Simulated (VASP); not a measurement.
# Si (a cell with a defect) in VASP: a series of runs, part 2 of 2

VASP 6.6.1. The steps go on from the part before.

### 3 Single point, PBEsol

INCAR reads:

```
PREC     = Accurate       # precision mode
ENCUT    = 520            # plane-wave cutoff, eV
EDIFF    = 1E-7           # SCF threshold, eV
ISMEAR   = 0              # smearing method
SIGMA    = 0.05           # smearing width, eV
LREAL    = Auto         
LASPH    = True           # aspherical terms in the spheres
NELM     = 60             # most SCF steps
ALGO     = Normal         # electronic algorithm
ISIF     = 2              # what is computed and relaxed
LWAVE    = False          # write WAVECAR
LCHARG   = False          # write CHGCAR
GGA      = PS             # functional
NBANDS   = 48             # bands
```

KPOINTS reads:

```
regular mesh
0
Gamma
  2 2 2
```

POSCAR reads:

```
Si
1.0
    0.0000000000      5.4300000000      5.4300000000
    5.4300000000      0.0000000000      5.4300000000
    5.4300000000      5.4300000000      0.0000000000
Si
17
Direct
   -0.0030588398     -0.0069302947     -0.0071501842
    0.0482586556      0.1506818600      0.1504562615
   -0.0030539595     -0.0069324125      0.5169917127
    0.1396862799      0.1169476059      0.6216109576
   -0.0030491713      0.5172167587     -0.0071572744
    0.1396896869      0.6218313076      0.1167285451
    0.0360545120      0.4880821363      0.4878629834
    0.1396947514      0.6218308471      0.6216059853
    0.4302189687      0.0233583794      0.0231335175
    0.6224917127      0.1067990792      0.1065880295
    0.5121819521     -0.0133902394      0.5005292818
    0.6224970534      0.1067946593      0.6639696133
    0.5121848987      0.5007491713     -0.0136114180
    0.6225023941      0.6641961326      0.1065732965
    0.5121868324      0.5007461326      0.5005247698
    0.6628929098      0.6124649171      0.6122444751
    0.6319961326      0.2894381215      0.2892058932
```

Potentials or basis: VASP PAW PBE potentials, release 64 (Si).

Launch:

```bash
cat potpaw_PBE.64/Si/POTCAR > POTCAR
mpirun -np 1 vasp_std > vasp.out
```

Run time: 2.2 min. Hardware: 1 thread of Intel Xeon 6975P-C (Granite Rapids), shared host; peak memory 0.46 GiB.

The run converged. Its results:

```
Free energy            : -93.6692 eV
Pressure               : 2.4 GPa
Largest force          : 0.047 eV/Å
Band gap on the k mesh : zero (band 34 reaches 6.67 eV, above the bottom of band 35 at 6.60 eV)
```

Forces in eV/Å, atoms in the order of the input:
```
Si  -0.015 -0.001 -0.002
Si   0.009 -0.009 -0.009
Si   0.002  0.014 -0.001
Si   0.016 -0.015  0.018
Si   0.002 -0.002  0.015
Si   0.015  0.018 -0.015
Si   0.013 -0.014 -0.013
Si  -0.018 -0.015 -0.016
Si   0.012 -0.013 -0.012
Si  -0.013  0.005  0.005
Si  -0.002  0.001 -0.005
Si  -0.005  0.013  0.005
Si  -0.001 -0.005  0.001
Si  -0.006  0.006  0.013
Si   0.005  0.001  0.002
Si   0.012 -0.012 -0.012
Si  -0.027  0.027  0.027
```

Stress tensor (GPa, compression positive):
```
 2.41  0.51  0.51
 0.51  2.41 -0.51
 0.51 -0.51  2.41
```

Levels at points of the mesh, in eV from the Fermi level:
```csv
k point,band 32,band 33,band 34,band 35,band 36,band 37
"(0.00, 0.00, 0.00)",-0.64,-0.64,-0.42,-0.05,-0.05,0.26
"(0.50, 0.00, 0.00)",-1.21,-1.21,-0.24,0.36,0.36,1.20
"(0.00, 0.50, 0.00)",-1.27,-0.80,-0.16,0.22,0.69,0.92
"(0.00, 0.00, 0.50)",-1.27,-0.80,-0.16,0.22,0.69,0.92
"(0.50, 0.50, 0.50)",-1.27,-0.80,-0.16,0.22,0.69,0.92
"(0.50, 0.50, 0.00)",-1.62,-0.72,0.01,0.41,1.32,1.49
"(0.00, 0.50, 0.50)",-1.62,-0.72,0.01,0.41,1.32,1.49
"(0.50, 0.00, 0.50)",-1.62,-0.72,0.01,0.41,1.32,1.49
```

Caveat: the k points lie up to 0.50 Å⁻¹ apart; the PAW data sets were made with another functional, which shifts forces and pressure a little.

### 4 Single point, PBEsol

INCAR reads:

```
PREC = Accurate
ENCUT = 520
EDIFF = 1E-7
ISMEAR = 0
SIGMA = 0.05
LREAL = Auto
LASPH = T
NELM = 60
ALGO = Normal
ISIF = 2
LWAVE = F
LCHARG = F
GGA = PS
NBANDS = 48
```

KPOINTS is that of step 3.

POSCAR reads:

```
Si
1.0
    0.0000000000      5.4300000000      5.4300000000
    5.4300000000      0.0000000000      5.4300000000
    5.4300000000      5.4300000000      0.0000000000
Si
17
Direct
   -0.0146203499      0.0032824125      0.0029196133
    0.0887210866      0.1371652855      0.1368032228
   -0.0146043278      0.0032704420      0.5079166667
    0.1281555249      0.1079686004      0.6316923573
   -0.0146099448      0.5082767956      0.0029116022
    0.1281499079      0.6320539595      0.1076075506
    0.0774945672      0.4742400552      0.4738792818
    0.1281675875      0.6320381215      0.6316813996
    0.4620661142      0.0127209945      0.0123679558
    0.6129332413      0.1244361878      0.1240798343
    0.5025090239     -0.0393823204      0.5182117864
    0.6129404236      0.1244321363      0.6380680479
    0.5025025783      0.5185664825     -0.0397438306
    0.6129382136      0.6384232965      0.1240774401
    0.5025197974      0.5185339779      0.5181927256
    0.6952132597      0.6016712707      0.6013119705
    0.4942622468      0.3353211786      0.3349511971
```

Launch:

```bash
cat potpaw_PBE.64/Si/POTCAR > POTCAR
mpirun -np 1 vasp_std > vasp.out
```

Wall time 2 min (1 thread of Intel Xeon 6975P-C (Granite Rapids), shared host); peak memory 0.46 GiB.

It converged, with:

| Item | Value |
| --- | --- |
| Free energy | -93.6687 eV |
| Pressure | 2.4 GPa |
| Largest force | 0.067 eV/Å |
| Band gap on the k mesh | zero (band 34 reaches 6.66 eV, above the bottom of band 35 at 6.60 eV) |

Forces on the atoms (eV/Å):
```
Si   0.020  0.014  0.015
Si  -0.022  0.022  0.022
Si  -0.014 -0.020  0.015
Si  -0.006  0.005 -0.020
Si  -0.015  0.015 -0.020
Si  -0.006 -0.020  0.006
Si  -0.007  0.007  0.006
Si   0.021  0.006  0.006
Si  -0.011  0.010  0.010
Si  -0.016 -0.010 -0.010
Si   0.008 -0.009  0.001
Si   0.010  0.015 -0.010
Si   0.008  0.001 -0.009
Si   0.010 -0.010  0.016
Si  -0.001 -0.009 -0.009
Si  -0.019  0.020  0.019
Si   0.039 -0.039 -0.039
```

Stress tensor (GPa, compression positive):
```
 2.41  0.50  0.50
 0.50  2.41 -0.50
 0.50 -0.50  2.41
```

Levels at points of the mesh, in eV from the Fermi level:
| k point | band 32 | band 33 | band 34 | band 35 | band 36 | band 37 |
| --- | --- | --- | --- | --- | --- | --- |
| (0.00, 0.00, 0.00) | -0.64 | -0.64 | -0.41 | -0.05 | -0.05 | 0.26 |
| (0.50, 0.00, 0.00) | -1.21 | -1.21 | -0.24 | 0.37 | 0.37 | 1.21 |
| (0.00, 0.50, 0.00) | -1.26 | -0.79 | -0.17 | 0.23 | 0.69 | 0.92 |
| (0.00, 0.00, 0.50) | -1.26 | -0.79 | -0.17 | 0.23 | 0.69 | 0.92 |
| (0.50, 0.50, 0.50) | -1.26 | -0.79 | -0.17 | 0.23 | 0.69 | 0.92 |
| (0.50, 0.50, 0.00) | -1.62 | -0.71 | 0.01 | 0.40 | 1.32 | 1.50 |
| (0.00, 0.50, 0.50) | -1.62 | -0.71 | 0.01 | 0.40 | 1.32 | 1.50 |
| (0.50, 0.00, 0.50) | -1.62 | -0.71 | 0.01 | 0.40 | 1.32 | 1.50 |

Caveat: the k points lie up to 0.50 Å⁻¹ apart; the PAW data sets were made with another functional, which shifts forces and pressure a little.

### 5 Single point, PBEsol

INCAR reads:

```
SYSTEM = Si
PREC = Accurate
ENCUT = 520
EDIFF = 1E-6
ISMEAR = 0
SIGMA = 0.05
LREAL = Auto
LASPH = .TRUE.
NELM = 60
ALGO = Normal
ISIF = 2
LWAVE = .FALSE.
LCHARG = .FALSE.
GGA = PS
NBANDS = 48
```

KPOINTS reads:

```
Automatic mesh
0
G
  2 2 2
  0 0 0
```

POSCAR reads:

```
Si
1.0
    0.0000000000      5.4300000000      5.4300000000
    5.4300000000      0.0000000000      5.4300000000
    5.4300000000      5.4300000000      0.0000000000
Si
17
Direct
   -0.0084491713      0.0011539595      0.0007220994
    0.1017395028      0.1328150092      0.1323895948
   -0.0084308471      0.0011367403      0.5059091160
    0.1274396869      0.1144448435      0.6287290055
   -0.0084382136      0.5063334254      0.0007122468
    0.1274249540      0.6291601289      0.1140192449
    0.0382889503      0.4872990792      0.4868718232
    0.1274606814      0.6291391344      0.6287170350
    0.4754237569      0.0082548803      0.0078322284
    0.6196787293      0.1214750460      0.1210490792
    0.5061953039     -0.0212181400      0.5071956722
    0.6196926335      0.1214627993      0.6371429098
    0.5061832413      0.5076232044     -0.0216504604
    0.6196872928      0.6375642726      0.1210419890
    0.5062135359      0.5075859116      0.5071755985
    0.6669728361      0.6110724678      0.6106395028
    0.4283381215      0.3572836096      0.3568432781
```

Launch:

```bash
cat potpaw_PBE.64/Si/POTCAR > POTCAR
mpirun -np 1 vasp_std > vasp.out
```

Wall time 2 min (1 thread of Intel Xeon 6975P-C (Granite Rapids), shared host); peak memory 0.45 GiB.

The run converged. Its results:

```
Free energy            : -93.8124 eV
Pressure               : 3.2 GPa
Largest force          : 0.259 eV/Å
Band gap on the k mesh : zero (band 34 reaches 6.78 eV, above the bottom of band 35 at 6.64 eV)
```

Forces in eV/Å, atoms in the order of the input:
```
Si  -0.027  0.022  0.021
Si  -0.043  0.043  0.043
Si  -0.022  0.026  0.021
Si   0.004 -0.005  0.035
Si  -0.021  0.022  0.027
Si   0.005  0.035 -0.005
Si   0.097 -0.098 -0.098
Si  -0.035 -0.004 -0.004
Si  -0.043  0.046  0.044
Si  -0.025  0.020  0.020
Si   0.014 -0.016  0.091
Si  -0.021  0.026  0.021
Si   0.015  0.091 -0.016
Si  -0.021  0.020  0.026
Si  -0.091 -0.016 -0.015
Si   0.064 -0.061 -0.063
Si   0.150 -0.149 -0.150
```

Stress tensor (GPa, compression positive):
```
 3.16  0.24  0.24
 0.24  3.16 -0.24
 0.24 -0.24  3.16
```

Levels at points of the mesh, in eV from the Fermi level:
| k point | band 32 | band 33 | band 34 | band 35 | band 36 | band 37 |
| --- | --- | --- | --- | --- | --- | --- |
| (0.00, 0.00, 0.00) | -0.72 | -0.72 | -0.42 | -0.13 | -0.13 | 0.07 |
| (0.50, 0.00, 0.00) | -1.31 | -1.31 | -0.34 | 0.41 | 0.41 | 1.04 |
| (0.00, 0.50, 0.00) | -1.36 | -1.15 | -0.21 | 0.28 | 0.75 | 0.80 |
| (0.00, 0.00, 0.50) | -1.36 | -1.15 | -0.21 | 0.28 | 0.75 | 0.80 |
| (0.50, 0.50, 0.50) | -1.35 | -1.15 | -0.21 | 0.28 | 0.75 | 0.80 |
| (0.50, 0.50, 0.00) | -1.77 | -0.89 | 0.02 | 0.57 | 1.10 | 1.22 |
| (0.00, 0.50, 0.50) | -1.77 | -0.89 | 0.02 | 0.57 | 1.10 | 1.22 |
| (0.50, 0.00, 0.50) | -1.77 | -0.89 | 0.02 | 0.57 | 1.10 | 1.22 |

Caveat: the k points lie up to 0.50 Å⁻¹ apart; the PAW data sets were made with another functional, which shifts forces and pressure a little.
